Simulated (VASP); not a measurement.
VASP runs on WS₂ (space group Fm-3m) share one base input (PBE GGA, plane waves, VASP's PBE PAW potentials (set 64)) and change the settings named in each case.

**KPOINTS**
```
Automatic mesh
0
Gamma
8 8 8
0 0 0
```

File POSCAR:
```
WS2
6.0274420
  0.0000000000   0.5000000000   0.5000000000
  0.5000000000   0.0000000000   0.5000000000
  0.5000000000   0.5000000000   0.0000000000
W S
1 2
Cart
  0.0000000000   0.0000000000   0.0000000000
  0.2500000000   0.2500000000   0.2500000000
  0.7500000000   0.7500000000   0.7500000000
```

INCAR:
```
LWAVE = .False.
NELM = 100   # most electronic steps
SIGMA = 0.272   # width (eV)
ENCUT = 300   # plane-wave cut-off (eV)
ISMEAR = 0   # Gaussian
LASPH = .True.   # aspherical one-centre terms
LREAL = .False.
ISIF = 2   # forces and stress, cell fixed
GGA = PE   # PBE
PREC = Accurate
ALGO = Normal
LMAXMIX = 6   # l cut-off of mixed one-centre charges
EDIFF = 1E-6   # SCF stop (eV)
SYSTEM = WS2
LCHARG = .False.
```

POTCAR, in this order: W_sv S (PBE.64 set). Program: vasp_std.

```json
[
 {"change": "base run", "E(σ→0) (eV/atom)": "-6.9874", "pressure (GPa)": "-9.75", "−TS (eV)": "-0.1637"},
 {"change": "GGA = PS", "E(σ→0) (eV/atom)": "-7.5076", "pressure (GPa)": "-14.60", "−TS (eV)": "-0.1618"},
 {"change": "GGA_COMPAT = .FALSE., LNONCOLLINEAR = .TRUE., LSORBIT = .TRUE., MAGMOM = 0.0 0.0 0.0 0.0 0.0 0.0 0.0 0.0 0.0, program vasp_ncl", "E(σ→0) (eV/atom)": "-7.2682", "pressure (GPa)": "___", "−TS (eV)": "___"},
 {"change": "KPOINTS 3×3×3 Γ-centred mesh", "E(σ→0) (eV/atom)": "-6.9755", "pressure (GPa)": "-8.38", "−TS (eV)": "-0.1856"},
 {"change": "LDAU = .TRUE., LDAUJ = 0 0, LDAUL = 2 -1, LDAUTYPE = 2, LDAUU = 7.0 0", "E(σ→0) (eV/atom)": "-4.5090", "pressure (GPa)": "___", "−TS (eV)": "___"}
]
```

Problem. Fill in the missing entries.

Solution. 
- GGA_COMPAT = .FALSE., LNONCOLLINEAR = .TRUE., LSORBIT = .TRUE., MAGMOM = 0.0 0.0 0.0 0.0 0.0 0.0 0.0 0.0 0.0, program vasp_ncl, pressure (GPa): -9.12
- GGA_COMPAT = .FALSE., LNONCOLLINEAR = .TRUE., LSORBIT = .TRUE., MAGMOM = 0.0 0.0 0.0 0.0 0.0 0.0 0.0 0.0 0.0, program vasp_ncl, −TS (eV): -0.1547
- LDAU = .TRUE., LDAUJ = 0 0, LDAUL = 2 -1, LDAUTYPE = 2, LDAUU = 7.0 0, pressure (GPa): -4.10
- LDAU = .TRUE., LDAUJ = 0 0, LDAUL = 2 -1, LDAUTYPE = 2, LDAUU = 7.0 0, −TS (eV): -0.1866

Energies of different potentials or functionals have different zeros.  Unless said otherwise, spin-orbit coupling is left out, though it shifts the bands of the heavy elements here. At 300 eV the pressure can carry a Pulay error.

Left out are runs that ran out of time, are held back, or changed the cell or the kind of run, fixed moments of cells without a moment, rows past the twelfth, gaps on odd meshes, pressures of charged cells and columns that move by less than the noise.

The structure was generated: WS2 was put into an ordered model structure, which need not be its known phase. The cell was not relaxed at this level. No run was started with magnetic moments, so these are values of the non-magnetic state. With a U of 7 eV on the partly filled d shell of W, a magnetic state may lie lower.
